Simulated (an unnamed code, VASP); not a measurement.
# MoS2 (armchair MoS2 ribbon N=9 bare edges) in two plane-wave programs, part 2 of 3

Aim: how closely do two programs agree when they are given the same cell, functional and k mesh? Of the first pair: The structure shown is the start of the unnamed-code relaxation below; VASP solves that cell, so the two are compared at the walk's first step.

VASP 6.6.1 and the unnamed code.

So far: Set-up; the unnamed code: relaxation, PBE.

### 3. VASP: single point, PBE, start cell, pair 1

Level of this step: PBE, zero-moment start; plane waves and PAW (Mo_sv, S) (VASP).

The same cell, functional, mesh and smearing now go to VASP, with its own data sets.

Lines of VASP's logs that name or quote its potential files are left out.

INCAR

```
SYSTEM = MoS2
PREC = Accurate
ENCUT = 400
EDIFF = 1E-06
NELM = 200
ISMEAR = -1
SIGMA = 0.05
LREAL = .FALSE.
ALGO = Normal
GGA = PE
NBANDS = 136
ISPIN = 2
MAGMOM = 0 0 -0 0 0 -0 0 0 -0 -0 -0 0 0 -0 -0 0 0 -0 -0 -0 -0 -0 -0 -0 -0 -0 -0
LASPH = .TRUE.
LMAXMIX = 4
LORBIT = 11
LWAVE = .FALSE.
LCHARG = .FALSE.
ISIF = 2
GGA_COMPAT = .FALSE.
KPAR = 4
```

POSCAR

```
MoS2
1.0
   19.7200000000      0.0000000000      0.0000000000
    0.0000000000     10.1200000000      0.0000000000
    0.0000000000      0.0000000000      5.3673135906
Mo S
9 18
Direct
    0.1859678499      0.5000000000      0.0218871132
    0.3382097870      0.5000000000      0.9943354175
    0.5000000000      0.5000000000      0.0011393037
    0.6617902130      0.5000000000      0.9943354175
    0.8140321501      0.5000000000      0.0218871132
    0.2534391481      0.5000000000      0.5083900827
    0.4194073022      0.5000000000      0.4995648111
    0.5805926978      0.5000000000      0.4995648111
    0.7465608519      0.5000000000      0.5083900827
    0.1728927485      0.6536566206      0.3242478701
    0.1728927485      0.3463433794      0.3242478701
    0.3366269777      0.6515640316      0.3343752828
    0.3366269777      0.3484359684      0.3343752828
    0.5000000000      0.6553076087      0.3339370748
    0.5000000000      0.3446923913      0.3339370748
    0.6633730223      0.6515640316      0.3343752828
    0.6633730223      0.3484359684      0.3343752828
    0.8271072515      0.6536566206      0.3242478701
    0.8271072515      0.3463433794      0.3242478701
    0.2583421400      0.6579226285      0.8286845784
    0.2583421400      0.3420773715      0.8286845784
    0.4194590264      0.6546645257      0.8333502272
    0.4194590264      0.3453354743      0.8333502272
    0.5805409736      0.6546645257      0.8333502272
    0.5805409736      0.3453354743      0.8333502272
    0.7416578600      0.6579226285      0.8286845784
    0.7416578600      0.3420773715      0.8286845784
```

KPOINTS

```
Automatic mesh
0
Gamma
1 1 12
0 0 0
```

The projector-augmented-wave data sets are Mo_sv and S (PBE family, release 64).

Command:

```console
$ mpirun -np 4 vasp_std
```

Numbers of over 12 decimals in the logs are rounded to 6 here.

The program printed:

```text
[banner, memory and clock lines left out]
running    4 mpi-ranks, on    1 nodes
 distrk:  each k-point on    1 cores,    4 groups
 distr:  one band on    1 cores,    1 groups

 POSCAR found type information on POSCAR MoS
 POSCAR found :  2 types and      27 ions
|                                                                             |
|               ----> ADVICE to this user running VASP <----                  |
|                                                                             |
|     You have a (more or less) 'large supercell' and for larger cells it     |
|     might be more efficient to use real-space projection operators.         |
|     Therefore, try LREAL= Auto in the INCAR file.                           |
|     Mind: For very accurate calculation, you might also keep the            |
|     reciprocal projection scheme (i.e. LREAL=.FALSE.).                      |
|                                                                             |

 LDA part: xc-table for (Slater+PW92), standard interpolation
 POSCAR, INCAR and KPOINTS ok, starting setup
 FFT: planning ... GRIDC
 FFT: planning ... GRID_SOFT
 FFT: planning ... GRID
 WAVECAR not read
 entering main loop
       N       E                     dE             d eps       ncg     rms          rms(c)
DAV:   1     0.174749757041E+04    0.17475E+04   -0.11102E+05  4864   0.120E+03
DAV:   2    -0.472508883356E+02   -0.17947E+04   -0.17537E+04  4824   0.309E+02
DAV:   3    -0.197258774093E+03   -0.15001E+03   -0.14782E+03  4328   0.814E+01
DAV:   4    -0.204384304603E+03   -0.71255E+01   -0.70787E+01  5120   0.159E+01
DAV:   5    -0.204572383283E+03   -0.18808E+00   -0.18757E+00  4936   0.276E+00    0.725E+01
DAV:   6    -0.193656085308E+03    0.10916E+02   -0.11539E+02  4136   0.277E+01    0.307E+01
DAV:   7    -0.196578345628E+03   -0.29223E+01   -0.11099E+02  4016   0.260E+01    0.229E+01
DAV:   8    -0.189885599990E+03    0.66927E+01   -0.25961E+01  4456   0.128E+01    0.116E+01
DAV:   9    -0.188706877142E+03    0.11787E+01   -0.80383E+00  5072   0.737E+00    0.508E+00
DAV:  10    -0.188647421250E+03    0.59456E-01   -0.11462E+00  4624   0.293E+00    0.294E+00
DAV:  11    -0.188620728638E+03    0.26693E-01   -0.21861E-01  4856   0.142E+00    0.165E+00
DAV:  12    -0.188619044655E+03    0.16840E-02   -0.91723E-02  4880   0.107E+00    0.105E+00
DAV:  13    -0.188610086004E+03    0.89587E-02   -0.47383E-02  5176   0.936E-01    0.554E-01
DAV:  14    -0.188609232226E+03    0.85378E-03   -0.63923E-03  4816   0.256E-01    0.318E-01
[...]
DAV:  20    -0.188611699794E+03   -0.76599E-04   -0.36273E-05  4576   0.148E-02    0.205E-02
DAV:  21    -0.188611729905E+03   -0.30111E-04   -0.41643E-06  3864   0.584E-03    0.115E-02
DAV:  22    -0.188611776563E+03   -0.46658E-04   -0.42734E-06  3632   0.585E-03    0.523E-03
DAV:  23    -0.188611807395E+03   -0.30832E-04   -0.18124E-06  3080   0.399E-03    0.353E-03
DAV:  24    -0.188611818785E+03   -0.11390E-04   -0.48547E-07  2800   0.153E-03    0.278E-03
DAV:  25    -0.188611832663E+03   -0.13878E-04   -0.11347E-06  2952   0.148E-03    0.152E-03
DAV:  26    -0.188611837397E+03   -0.47343E-05   -0.60151E-07  2840   0.967E-04    0.126E-03
DAV:  27    -0.188611837768E+03   -0.37080E-06   -0.65310E-08  2384   0.467E-04
   1 F= -.18861184E+03 E0= -.18860950E+03  d E =-.466624E-02  mag=    -0.0000
```

OUTCAR, selected parts (step 3):

```text
ion  position               nearest neighbor table
   1  0.186  0.500  0.022-  10 2.26  11 2.26  20 2.38  21 2.38   6 2.93   2 3.01   6 3.06
   2  0.338  0.500  0.994-  12 2.38  13 2.38  22 2.40  23 2.40  20 2.41  21 2.41   1 3.01   6 3.10
                             7 3.10   7 3.15   3 3.19   6 3.23
   3  0.500  0.500  0.001-  14 2.38  15 2.38  22 2.40  23 2.40  24 2.40  25 2.40   7 3.11   8 3.11
                             7 3.13   8 3.13   2 3.19   4 3.19
   4  0.662  0.500  0.994-  16 2.38  17 2.38  24 2.40  25 2.40  26 2.41  27 2.41   5 3.01   9 3.10
                             8 3.10   8 3.15   3 3.19   9 3.23
   5  0.814  0.500  0.022-  18 2.26  19 2.26  26 2.38  27 2.38   9 2.93   4 3.01   9 3.06
   6  0.253  0.500  0.508-  20 2.35  21 2.35  12 2.43  13 2.43  10 2.43  11 2.43   1 2.93   1 3.06
                             2 3.10   2 3.23   7 3.27
   7  0.419  0.500  0.500-  22 2.38  23 2.38  14 2.41  15 2.41  12 2.41  13 2.41   2 3.10   3 3.11
                             3 3.13   2 3.15   8 3.18   6 3.27
   8  0.581  0.500  0.500-  24 2.38  25 2.38  14 2.41  15 2.41  16 2.41  17 2.41   4 3.10   3 3.11
                             3 3.13   4 3.15   7 3.18   9 3.27
   9  0.747  0.500  0.508-  26 2.35  27 2.35  16 2.43  17 2.43  18 2.43  19 2.43   5 2.93   5 3.06
                             4 3.10   4 3.23   8 3.27
  10  0.173  0.654  0.324-   1 2.26   6 2.43
  11  0.173  0.346  0.324-   1 2.26   6 2.43
  12  0.337  0.652  0.334-   2 2.38   7 2.41   6 2.43
  13  0.337  0.348  0.334-   2 2.38   7 2.41   6 2.43
  14  0.500  0.655  0.334-   3 2.38   7 2.41   8 2.41
  15  0.500  0.345  0.334-   3 2.38   7 2.41   8 2.41
  16  0.663  0.652  0.334-   4 2.38   8 2.41   9 2.43
  17  0.663  0.348  0.334-   4 2.38   8 2.41   9 2.43
  18  0.827  0.654  0.324-   5 2.26   9 2.43
  19  0.827  0.346  0.324-   5 2.26   9 2.43
  20  0.258  0.658  0.829-   6 2.35   1 2.38   2 2.41
  21  0.258  0.342  0.829-   6 2.35   1 2.38   2 2.41
  22  0.419  0.655  0.833-   7 2.38   2 2.40   3 2.40
  23  0.419  0.345  0.833-   7 2.38   2 2.40   3 2.40
  24  0.581  0.655  0.833-   8 2.38   4 2.40   3 2.40
  25  0.581  0.345  0.833-   8 2.38   4 2.40   3 2.40
  26  0.742  0.658  0.829-   9 2.35   5 2.38   4 2.41
  27  0.742  0.342  0.829-   9 2.35   5 2.38   4 2.41

  LATTYP: Found a simple orthorhombic cell.
 ALAT       =     5.3673135906
 B/A-ratio  =     1.8854870000
 C/A-ratio  =     3.6740912688

 Subroutine GETGRP returns: Found  4 space group operations
 (whereof  4 operations were pure point group operations)

The static configuration has the point symmetry C_2v.

 Found      7 irreducible k-points:

   k-points           NKPTS =      7   k-points in BZ     NKDIM =      7   number of bands    NBANDS=    136

   dimension x,y,z NGX =   140 NGY =   70 NGZ =   36
   dimension x,y,z NGXF=   280 NGYF=  140 NGZF=   72

   ENCUT  =  400.0 eV  29.40 Ry    5.42 a.u.  32.16 16.50  8.75*2*pi/ulx,y,z

   NELECT =     234.0000    total number of electrons

 k-points in reciprocal lattice and weights: Automatic mesh
   0.00000000  0.00000000  0.00000000       0.083
   0.00000000  0.00000000  0.08333333       0.167
   0.00000000  0.00000000  0.16666667       0.167
   0.00000000  0.00000000  0.25000000       0.167
   0.00000000  0.00000000  0.33333333       0.167
   0.00000000  0.00000000  0.41666667       0.167
   0.00000000  0.00000000  0.50000000       0.083

 average (electrostatic) potential at core
       1 -81.8010       2 -81.6688       3 -81.5961       4 -81.6688       5 -81.8010
       6 -81.5301       7 -81.5913       8 -81.5913       9 -81.5301      10 -90.7183
      11 -90.7183      12 -91.2854      13 -91.2854      14 -91.3413      15 -91.3413
      16 -91.2854      17 -91.2854      18 -90.7183      19 -90.7183      20 -91.4167
      21 -91.4167      22 -91.3753      23 -91.3753      24 -91.3753      25 -91.3753
      26 -91.4167      27 -91.4167

 E-fermi :   0.4747

 spin component 1
 k-point     1 :       0.0000    0.0000    0.0000
  band No.  band energies     occupation
    ...
    113      -0.2271      1.00000
    114      -0.1275      0.99999
    115      -0.1223      0.99999
    116       0.1482      0.99854
    117       0.2589      0.98681
    118       0.7289      0.00615
    119       0.7841      0.00205
    120       0.8241      0.00092
    121       0.8274      0.00086
    122       1.6811      0.00000
    ...

 k-point     2 :       0.0000    0.0000    0.0833
  band No.  band energies     occupation
    ...
    113      -0.2423      1.00000
    114      -0.1294      0.99999
    115      -0.1139      0.99999
    116       0.1355      0.99887
    117       0.2334      0.99204
    118       0.7644      0.00303
    119       0.8175      0.00105
    120       0.8177      0.00105
    121       0.8257      0.00089
    122       1.7108      0.00000
    ...

 k-point     3 :       0.0000    0.0000    0.1667
  band No.  band energies     occupation
    ...
    113      -0.2832      1.00000
[...]
119       0.8192      0.00102
    120       1.0159      0.00002
    121       1.0551      0.00001
    122       1.6500      0.00000
    ...

 k-point     5 :       0.0000    0.0000    0.3333
  band No.  band energies     occupation
    ...
    113      -0.4621      1.00000
    114      -0.0946      0.99999
    115      -0.0839      0.99999
    116       0.0289      0.99987
    117       0.0355      0.99985
    118       0.8210      0.00098
    119       0.8252      0.00090
    120       1.1549      0.00000
    121       1.1866      0.00000
    122       1.5480      0.00000
    ...

 k-point     6 :       0.0000    0.0000    0.4167
  band No.  band energies     occupation
    ...
    113      -0.5918      1.00000
    114      -0.0970      0.99999
    115      -0.0783      0.99998
    116       0.0191      0.99989
    117       0.0197      0.99989
    118       0.8230      0.00094
    119       0.8464      0.00059
    120       1.2531      0.00000
    121       1.2836      0.00000
    122       1.4380      0.00000
    ...

 spin component 2
 k-point     1 :       0.0000    0.0000    0.0000
  band No.  band energies     occupation
    ...
    113      -0.2271      1.00000
    114      -0.1275      0.99999
    115      -0.1223      0.99999
    116       0.1482      0.99854
    117       0.2589      0.98681
    118       0.7289      0.00615
    119       0.7841      0.00205
    120       0.8241      0.00092
    121       0.8274      0.00086
    122       1.6811      0.00000
    ...

  Total        3.8050169      5.2944007     14.3841280      0.0000000      0.0000000      0.0000000
  in kB        5.6914481      7.9192307     21.5154150      0.0000000      0.0000000      0.0000000
  external PRESSURE =      11.7086979 kB  Pullay stress =       0.0000000 kB

  energy-cutoff  :      400.00
  volume of cell :     1071.14
      direct lattice vectors                 reciprocal lattice vectors
    19.720000000  0.000000000  0.000000000     0.050709939  0.000000000  0.000000000
     0.000000000 10.120000000  0.000000000     0.000000000  0.098814229  0.000000000
     0.000000000  0.000000000  5.367313591     0.000000000  0.000000000  0.186312945

 POSITION                                       TOTAL-FORCE (eV/Angst)
 -----------------------------------------------------------------------------------
      3.66729      5.06000      0.11748        -0.167322      0.000000     -0.508802
      6.66950      5.06000      5.33691         0.019613      0.000000     -0.149811
      9.86000      5.06000      0.00612        -0.000000      0.000000     -0.168560
     13.05050      5.06000      5.33691        -0.019613      0.000000     -0.149811
     16.05271      5.06000      0.11748         0.167322      0.000000     -0.508802
      4.99782      5.06000      2.72869         0.065290      0.000000     -0.079031
      8.27071      5.06000      2.68132        -0.011393      0.000000     -0.143946
     11.44929      5.06000      2.68132         0.011393      0.000000     -0.143946
     14.72218      5.06000      2.72869        -0.065290      0.000000     -0.079031
      3.40945      6.61501      1.74034        -0.177541      0.273848      0.218682
      3.40945      3.50499      1.74034        -0.177541     -0.273848      0.218682
      6.63828      6.59383      1.79470        -0.000458      0.197595      0.079480
      6.63828      3.52617      1.79470        -0.000458     -0.197595      0.079480
      9.86000      6.63171      1.79234        -0.000000      0.192513      0.074799
      9.86000      3.48829      1.79234        -0.000000     -0.192513      0.074799
     13.08172      6.59383      1.79470         0.000458      0.197595      0.079480
     13.08172      3.52617      1.79470         0.000458     -0.197595      0.079480
     16.31055      6.61501      1.74034         0.177541      0.273848      0.218682
     16.31055      3.50499      1.74034         0.177541     -0.273848      0.218682
      5.09451      6.65818      4.44781         0.060584      0.219370      0.067942
      5.09451      3.46182      4.44781         0.060584     -0.219370      0.067942
      8.27173      6.62521      4.47285        -0.012571      0.195011      0.079432
      8.27173      3.49479      4.47285        -0.012571     -0.195011      0.079432
     11.44827      6.62521      4.47285         0.012571      0.195011      0.079432
     11.44827      3.49479      4.47285         0.012571     -0.195011      0.079432
     14.62549      6.65818      4.44781        -0.060584      0.219370      0.067942
     14.62549      3.46182      4.44781        -0.060584     -0.219370      0.067942
 -----------------------------------------------------------------------------------
    total drift:                               -0.000000      0.000000      0.000912

  FREE ENERGIE OF THE ION-ELECTRON SYSTEM (eV)
  ---------------------------------------------------
  free  energy   TOTEN  =      -188.6118377682 eV

  energy  without entropy=     -188.6071715312  energy(sigma->0) =     -188.60950465

 total charge
# of ion       s       p       d       tot
------------------------------------------
    1        2.302   6.176   3.964  12.442
    2        2.295   6.227   3.963  12.485
    3        2.296   6.229   3.971  12.497
    4        2.295   6.227   3.963  12.485
    5        2.302   6.176   3.964  12.442
    6        2.296   6.221   3.946  12.463
    7        2.294   6.227   3.966  12.487
    8        2.294   6.227   3.966  12.487
    9        2.296   6.221   3.946  12.463
   10        1.360   2.344   0.000   3.703
   11        1.360   2.344   0.000   3.703
   12        1.365   2.341   0.000   3.705
   13        1.365   2.341   0.000   3.705
   14        1.364   2.345   0.000   3.709
   15        1.364   2.345   0.000   3.709
   16        1.365   2.341   0.000   3.705
   17        1.365   2.341   0.000   3.705
   18        1.360   2.344   0.000   3.703
   19        1.360   2.344   0.000   3.703
   20        1.366   2.344   0.000   3.710
   21        1.366   2.344   0.000   3.710
   22        1.364   2.344   0.000   3.709
   23        1.364   2.344   0.000   3.709
   24        1.364   2.344   0.000   3.709
   25        1.364   2.344   0.000   3.709
   26        1.366   2.344   0.000   3.710
   27        1.366   2.344   0.000   3.710
--------------------------------------------------
tot         45.217  98.113  35.650 178.980

 magnetization (x)
# of ion       s       p       d       tot
------------------------------------------
    1        0.000  -0.000   0.000   0.000
    2       -0.000  -0.000  -0.000  -0.000
    3       -0.000  -0.000  -0.000  -0.000
    4       -0.000  -0.000  -0.000  -0.000
    5        0.000  -0.000   0.000   0.000
    6       -0.000  -0.000  -0.000  -0.000
    7       -0.000  -0.000  -0.000  -0.000
    8       -0.000  -0.000  -0.000  -0.000
    9       -0.000  -0.000  -0.000  -0.000
   10       -0.000  -0.000   0.000  -0.000
   11       -0.000  -0.000   0.000  -0.000
   12        0.000  -0.000   0.000  -0.000
   13        0.000  -0.000   0.000  -0.000
   14        0.000   0.000   0.000   0.000
   15        0.000   0.000   0.000   0.000
   16        0.000  -0.000   0.000  -0.000
   17        0.000  -0.000   0.000  -0.000
   18       -0.000  -0.000   0.000  -0.000
   19       -0.000  -0.000   0.000  -0.000
   20       -0.000  -0.000   0.000  -0.000
   21       -0.000  -0.000   0.000  -0.000
   22        0.000   0.000   0.000   0.000
   23        0.000   0.000   0.000   0.000
   24        0.000   0.000   0.000   0.000
   25        0.000   0.000   0.000   0.000
   26       -0.000  -0.000   0.000  -0.000
   27       -0.000  -0.000   0.000  -0.000
--------------------------------------------------
tot         -0.000  -0.000  -0.000  -0.000

[... 2 further parts left out ...]
```

This run allows spin, but its moments start at zero, where symmetry between the spins tends to hold them, although Mo can carry a moment.

### 4. Comparison

Known differences besides the potentials themselves: the cutoff is 420 eV in the unnamed code and 400 eV in VASP. Total energies have different zeros and are not compared.

Forces on 7 of the 27 atoms, those with the largest forces and the largest differences (eV/Å; atoms numbered as in POSCAR):

```
atom        unnamed x, y, z           VASP x, y, z
 Mo1  -0.156, 0.000, -0.522  -0.167, 0.000, -0.509
 Mo5   0.156, 0.000, -0.522   0.167, 0.000, -0.509
 S10   -0.181, 0.284, 0.227   -0.178, 0.274, 0.219
 S11  -0.181, -0.284, 0.227  -0.178, -0.274, 0.219
 S18    0.181, 0.284, 0.227    0.178, 0.274, 0.219
 S19   0.181, -0.284, 0.227   0.178, -0.274, 0.219
 S21   0.057, -0.228, 0.068   0.061, -0.219, 0.068
```

The forces differ by 5.7 meV/Å r.m.s., which is 3.6 % of the r.m.s. force of 0.157 eV/Å (both taken over all components). Moments aren't recorded for both runs of this pair, so they may hold unlike magnetic states.

### 5. The unnamed code: relaxation, PBE

This run makes the geometry at which the two programs are then compared.

The structure compared here is the end of the unnamed-code relaxation.

This is the run of step 2 again, met here at its other cell.

(Part 2 of 3 ends here.)

[Lines on the potential files, build, host, timing and source positions are cut from VASP's logs without a mark.]

[Logs are printed without paths, hosts, clocks, repeated set-up lines and the standing remarks that a program may print on its own settings, such as how far it seeks lower states.]

[Hosts, paths, dates, database ids (printed as entryN), source tags and the programs' standing remarks are cut or masked in the printed files.]

[VASP runs that did not converge can be left out without a line of their own.]
